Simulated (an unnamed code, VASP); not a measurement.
# Cross-check of W (110) between VASP and the unnamed code, part 2 of 2

Wanted: the spread between two codes on one cell, functional and k mesh. Of the first pair: The structure shown is the start of the unnamed-code relaxation below; VASP solves that cell, so the two are compared at the walk's first step.

VASP 6.6.1 and the unnamed code.

So far. Step 4 (Comparison): The forces differ by 72 meV/Å r.m.s., which is 19.2 % of the r.m.s. force of 0.374 eV/Å (both taken over all components). Where the cell holds vacuum, a pressure given here is an average over it and none of the material. Step 6 (unnamed code: relaxation, PBE with D3(BJ)): This is the run of step 2 again, met here at its other cell.

## Step 7: VASP: single point, PBE with D3(BJ), relaxed atoms in a fixed cell, pair 2

Level of this step: PBE with D3(BJ); plane waves and PAW (W) (VASP).

The same cell, functional, mesh and smearing now go to VASP, with its own data sets.

INCAR

```
SYSTEM = W
PREC = Accurate
ENCUT = 520
EDIFF = 1E-06
NELM = 120
ISMEAR = -1
SIGMA = 0.1
LREAL = .FALSE.
ALGO = Normal
GGA = PE
IVDW = 12
NBANDS = 18
LASPH = .TRUE.
LORBIT = 11
LWAVE = .FALSE.
LCHARG = .FALSE.
ISIF = 2
LDIPOL = .TRUE.
IDIPOL = 3
DIPOL = 0.5 0.5 0.5
LVHAR = .TRUE.
GGA_COMPAT = .FALSE.
NELMDL = -8
KPAR = 4
```

POSCAR

```
W
1.0
    2.2344574285     -1.5800000000      0.0000000000
    2.2344574285      1.5800000000      0.0000000000
    0.0000000000      0.0000000000     24.7033722856
W
4
Direct
    0.0000000000      0.0000000000      0.3643227287
    0.5000000000      0.5000000000      0.4547742429
    0.0000000000      0.0000000000      0.5456172530
    0.5000000000      0.5000000000      0.6336760883
```

KPOINTS

```
Automatic mesh
0
Gamma
12 12 1
0 0 0
```

The projector-augmented-wave data sets are W (PBE family, release 64).

Run with:

```bash
mpirun -np 4 vasp_std
```

Numbers of over 12 decimals in the logs are rounded to 6 here.

Log:

```text
[... set-up lines as in an earlier step ...]
 entering main loop
       N       E                     dE             d eps       ncg     rms          rms(c)
DAV:   1     0.117497529882E+03    0.11750E+03   -0.89819E+03  1548   0.104E+03
DAV:   2    -0.400513233943E+02   -0.15755E+03   -0.15156E+03  2320   0.233E+02
DAV:   3    -0.517221379891E+02   -0.11671E+02   -0.11409E+02  1892   0.637E+01
DAV:   4    -0.522922668338E+02   -0.57013E+00   -0.56050E+00  2654   0.121E+01
[...]
DAV:  28    -0.492303266030E+02   -0.18623E-05   -0.47679E-07  1002   0.336E-03    0.892E-04
DAV:  29    -0.492303280160E+02   -0.14130E-05   -0.33668E-07  1054   0.253E-03    0.116E-03
DAV:  30    -0.492303288210E+02   -0.80497E-06   -0.13313E-07   936   0.168E-03
   1 F= -.51225536E+02 E0= -.51175549E+02  d E =-.999744E-01
```

Parts of OUTCAR (step 7):

```text
 Edisp (eV)   -1.99521

  Total      -5.05289    -6.55798    -2.27327     0.00000     0.00000     0.00000
  in kB     -46.41250   -60.23727   -20.88079     0.00000     0.00000     0.00000
  external pressure =      -42.51 kB  Pullay stress =        0.00 kB

 POSITION                                       TOTAL-FORCE (eV/Angst)
 -----------------------------------------------------------------------------------
      0.00000      0.00000      9.00000        -0.000000      0.000000      0.670065
      2.23446      0.00000     11.23446         0.000000      0.000000     -0.535109
      0.00000      0.00000     13.47859         0.000000      0.000000      0.060927
      2.23446      0.00000     15.65394        -0.000000      0.000000     -0.195883
 -----------------------------------------------------------------------------------
    total drift:                               -0.000000     -0.000000      0.000166

  FREE ENERGIE OF THE ION-ELECTRON SYSTEM (eV)
  ---------------------------------------------------
  free  energy   TOTEN  =       -51.2255364648 eV

  energy  without entropy=      -51.1255620668  energy(sigma->0) =      -51.17554927

[... 2 parts as in an earlier step ...]

[... 1 further part left out ...]
[key lines of the parts left out:]
E-fermi :  -0.1930
```

## Step 8: Comparison

What differs besides the data sets and the points named for the pairs above, as far as they apply: the data sets hold 56 valence electrons in the unnamed code (on its default PAW (the set named soft_2) files) and 24 in VASP. Total energies have different zeros and are not compared.

Compared:

```
                                   quantity  unnamed  VASP  difference
 work function, lower of the two faces (eV)    4.83  4.84       -0.02
work function, higher of the two faces (eV)    4.90  4.92       -0.02
```

Forces (eV/Å; atoms numbered as in POSCAR):

```
atom       unnamed x, y, z          VASP x, y, z
  W1   0.000, 0.000, 0.496   0.000, 0.000, 0.670
  W2  0.000, 0.000, -0.498  0.000, 0.000, -0.535
  W3  0.000, 0.000, -0.007   0.000, 0.000, 0.061
  W4   0.000, 0.000, 0.009  0.000, 0.000, -0.196
```

The forces differ by 81 meV/Å r.m.s., which is 31.7 % of the r.m.s. force of 0.255 eV/Å (both taken over all components). Where the cell holds vacuum, a pressure given here is an average over it and none of the material.

## Step 9: VASP: single point, PBE with D3(BJ), pair 3

With cell and atoms fixed, the geometry can't cause a difference; cores, projectors, grids and the points listed under the comparison can. This pair takes another cell of the material, with 16 atoms against 4 for the pair before.

Edit INCAR of step 7 so:

```diff
@@ -11,3 +11,3 @@
 IVDW = 12
-NBANDS = 18
+NBANDS = 64
 LASPH = .TRUE.
@@ -19,3 +19,3 @@
 IDIPOL = 3
-DIPOL = 0.5 0.5 0.5
+DIPOL = 0.5 0.5 0.445
 LVHAR = .TRUE.
```

POSCAR

```
W
1.0
    4.4689148570     -3.1600000000      0.0000000000
    4.4689148570      3.1600000000      0.0000000000
    0.0000000000      0.0000000000     27.7613139911
W
16
Direct
    0.0000000000      0.0000000000      0.3241921475
    0.2500000000      0.2500000000      0.4046803200
    0.0000000000      0.0000000000      0.4852135838
    0.2451877821      0.2451877821      0.5661262569
    0.0000000000      0.5000000000      0.3241921475
    0.2500000000      0.7500000000      0.4046803200
    0.0000000000      0.5000000000      0.4853305801
    0.2551599073      0.7448400927      0.5636925880
    0.5000000000      0.0000000000      0.3241921475
    0.7500000000      0.2500000000      0.4046803200
    0.5000000000      0.0000000000      0.4853305801
    0.7448400927      0.2551599073      0.5636925880
    0.5000000000      0.5000000000      0.3241921475
    0.7500000000      0.7500000000      0.4046803200
    0.5000000000      0.5000000000      0.4851710459
    0.7548122179      0.7548122179      0.5661262569
```

KPOINTS

```
Automatic mesh
0
Gamma
6 6 1
0 0 0
```

Run with:

```bash
mpirun -np 4 vasp_std
```

Log:

```text
[banner, memory and clock lines left out]
running    4 mpi-ranks, on    1 nodes
[...]
LDA part: xc-table for (Slater+PW92), standard interpolation
 POSCAR, INCAR and KPOINTS ok, starting setup
[...]
entering main loop
       N       E                     dE             d eps       ncg     rms          rms(c)
DAV:   1     0.522597284962E+03    0.52260E+03   -0.34518E+04  1664   0.117E+03
DAV:   2    -0.129475786218E+03   -0.65207E+03   -0.61432E+03  2424   0.248E+02
DAV:   3    -0.203790671235E+03   -0.74315E+02   -0.71393E+02  2048   0.817E+01
DAV:   4    -0.208993278145E+03   -0.52026E+01   -0.50980E+01  2704   0.184E+01
[...]
DAV:  34    -0.196845496163E+03   -0.14388E-05   -0.47719E-07  1176   0.304E-03    0.474E-03
DAV:  35    -0.196845501335E+03   -0.51720E-05   -0.39964E-07  1216   0.172E-03    0.525E-03
DAV:  36    -0.196845501929E+03   -0.59403E-06   -0.26099E-07  1144   0.221E-03
   1 F= -.20480546E+03 E0= -.20460484E+03  d E =-.401242E+00
```

From OUTCAR (step 9):

```text
 Edisp (eV)   -7.95996

  Total     -21.72451   -27.21917   -11.48622     0.00000     0.00000     0.00000
  in kB     -44.39167   -55.61940   -23.47084     0.00000     0.00000     0.00000
  external pressure =      -41.16 kB  Pullay stress =        0.00 kB

 POSITION                                       TOTAL-FORCE (eV/Angst)
 -----------------------------------------------------------------------------------
      0.00000      0.00000      9.00000        -0.000000      0.000000      0.677459
      2.23446      0.00000     11.23446         0.002892      0.000000     -0.562958
      0.00000      0.00000     13.47017         0.000000      0.000000      0.344634
      2.19145      0.00000     15.71641         0.253706      0.000000     -0.851604
      2.23446      1.58000      9.00000        -0.000000      0.000000      0.693859
      4.46891      1.58000     11.23446        -0.000000      0.030819     -0.604356
      2.23446      1.58000     13.47341        -0.000000      0.000000      0.433321
      4.46891      1.54739     15.64885        -0.000000      0.267079     -0.121359
      2.23446     -1.58000      9.00000        -0.000000      0.000000      0.693859
      4.46891     -1.58000     11.23446        -0.000000     -0.030819     -0.604356
      2.23446     -1.58000     13.47341        -0.000000     -0.000000      0.433321
      4.46891     -1.54739     15.64885        -0.000000     -0.267079     -0.121359
      4.46891      0.00000      9.00000         0.000000      0.000000      0.661320
      6.70337      0.00000     11.23446        -0.002892      0.000000     -0.562958
      4.46891      0.00000     13.46899         0.000000      0.000000      0.342779
      6.74638      0.00000     15.71641        -0.253706      0.000000     -0.851604
 -----------------------------------------------------------------------------------
    total drift:                               -0.000000     -0.000000     -0.001030

  FREE ENERGIE OF THE ION-ELECTRON SYSTEM (eV)
  ---------------------------------------------------
  free  energy   TOTEN  =      -204.8054644435 eV

  energy  without entropy=     -204.4042221931  energy(sigma->0) =     -204.60484332

[... 3 further parts left out ...]
[key lines of the parts left out:]
E-fermi :  -0.7192
```

## Step 10: unnamed code: single point, PBE with D3(BJ), pair 3

The same cell, functional, mesh and smearing now go to the unnamed code, which takes its cutoff from its data sets.

The cell is taken from a series of runs on this material, whose earlier steps may have relaxed, scaled, displaced or heated it; both programs get it as it stands.

input.yaml

```yaml
crystal:
  lattice:
    - [4.468914857, -3.16, 0.0]
    - [4.468914857, 3.16, 0.0]
    - [0.0, 0.0, 27.7613139911]
  atoms:
    - { symbol: W, position: [0.0, 0.0, 0.3241921475] }
    - { symbol: W, position: [0.25, 0.25, 0.40468032] }
    - { symbol: W, position: [0.0, 0.0, 0.4852135838] }
    - { symbol: W, position: [0.2451877821, 0.2451877821, 0.5661262569] }
    - { symbol: W, position: [0.0, 0.5, 0.3241921475] }
    - { symbol: W, position: [0.25, 0.75, 0.40468032] }
    - { symbol: W, position: [0.0, 0.5, 0.4853305801] }
    - { symbol: W, position: [0.2551599073, 0.7448400927, 0.563692588] }
    - { symbol: W, position: [0.5, 0.0, 0.3241921475] }
    - { symbol: W, position: [0.75, 0.25, 0.40468032] }
    - { symbol: W, position: [0.5, 0.0, 0.4853305801] }
    - { symbol: W, position: [0.7448400927, 0.2551599073, 0.563692588] }
    - { symbol: W, position: [0.5, 0.5, 0.3241921475] }
    - { symbol: W, position: [0.75, 0.75, 0.40468032] }
    - { symbol: W, position: [0.5, 0.5, 0.4851710459] }
    - { symbol: W, position: [0.7548122179, 0.7548122179, 0.5661262569] }
kpoints:
  mp_grid: { grid: [6, 6, 1] }
hamiltonian:
  xc: pbe
  dispersion: d3bj
scf:
  occupations: { method: fermi_dirac, width: 0.1 }
  convergence: { dr2_threshold: 1.0e-08 }
efield:
  axis: 3
  dipole_correction: true
  ramp_position: 0.97
  ramp_width: 0.06
output:
  write_potential: true
  write_density: true
  volumetric_format: npy
```

Run with:

```bash
dft run input.yaml --threads 4 --pin off --max-ram 6144MiB --backend cpu --events-out ev --progress --plain --runs-dir out
```

Log:

```text
[...]
Crystal: 16 atoms, lattice volume = 784.078 Å³
Basis set: ecut = 420 eV, 15341 PW (Γ)
Bands: 135, of which v1, the nominal top of the filled ones, is band 112 counted from 1 (111 counted from 0)
Symmetry: 4 space group operations
[...]
k-points: 13 of 36
[...]
k-point 0: bands = [... 108 lower, 4.7436, 4.8018, 4.8161, 4.8212, 4.8237, 4.9595, 5.1867, 5.1932, ... 19 higher]
  k-point 1: bands = [... 108 lower, 4.1440, 4.2424, 4.3366, 4.3971, 4.6266, 5.1800, 5.2766, 5.3024, ... 19 higher]
  k-point 2: bands = [... 108 lower, 3.3073, 3.6450, 3.8214, 4.1085, 4.1673, 4.3738, 4.5959, 4.8020, ... 19 higher]
  k-point 12: bands = [... 108 lower, 3.2757, 3.3003, 3.3139, 3.4800, 3.5074, 3.5179, 3.6998, 3.7368, ... 19 higher]
[key lines of the parts left out:]
SCF converged after 10 iterations
Free energy (F): -166153.757655 eV
Fermi energy:    4.088571 eV
Dipole field:    D = 0.001256 V/Å  (p = 0.005441 e·Å, saw-weighted, corrected)
Work function:   Φ+ = 4.8637 eV   Φ− = 4.8986 eV
```

The job ended after 62 s (4 threads of Arm Neoverse V2, shared host; peak memory 2.8 GiB).

## Step 11: Comparison

What differs besides the data sets and the points named for the pairs above, as far as they apply: the data sets hold 224 valence electrons in the unnamed code (on its default PAW (the set named soft_2) files) and 96 in VASP. Total energies have different zeros and are not compared.

Compared:

```
                                   quantity  unnamed  VASP  difference
 work function, lower of the two faces (eV)    4.86  4.88       -0.01
work function, higher of the two faces (eV)    4.90  4.91       -0.02
```

Where the cell holds vacuum, a pressure given here is an average over it and none of the material.

## Step 12: Summary of results

| Item | Value |
| --- | --- |
| r.m.s. force difference (single point, PBE with D3(BJ), start cell, pair 1) | 19 % of the r.m.s. force |
| r.m.s. force difference (single point, PBE with D3(BJ), relaxed atoms in a fixed cell, pair 2) | 32 % of the r.m.s. force |
| difference in work function, higher of the two faces (single point, PBE with D3(BJ), pair 3) | -0.016 eV |

The r.m.s. force difference is 32 % of the r.m.s. force (single point, PBE with D3(BJ), relaxed atoms in a fixed cell, pair 2), beyond the 3 % picked in this series as the mark of a large difference. The data sets hold unlike numbers of valence electrons (56 in the unnamed code and 24 in VASP and 224 in the unnamed code and 96 in VASP), so part of the differences may come from the potentials. Single point, PBE with D3(BJ), start cell, pair 1, VASP with the data sets W_sv and a cutoff of 400 eV: r.m.s. force difference goes from 72 to 11 meV/Å. What causes the difference of the single point, PBE with D3(BJ), relaxed atoms in a fixed cell, pair 2 pair stays open here. Such differences can come from data sets, numerical settings and the points named under the comparisons, not from the functional's error against experiment.

[Lines on the potential files, build, host, timing and source positions are cut from VASP's logs without a mark.]

[Logs are printed without paths, hosts, clocks, repeated set-up lines and the standing remarks that a program may print on its own settings, such as how far it seeks lower states.]

[Hosts, paths, dates, database ids (printed as entryN), source tags and the programs' standing remarks are cut or masked in the printed files.]

[VASP runs that did not converge can be left out without a line of their own.]
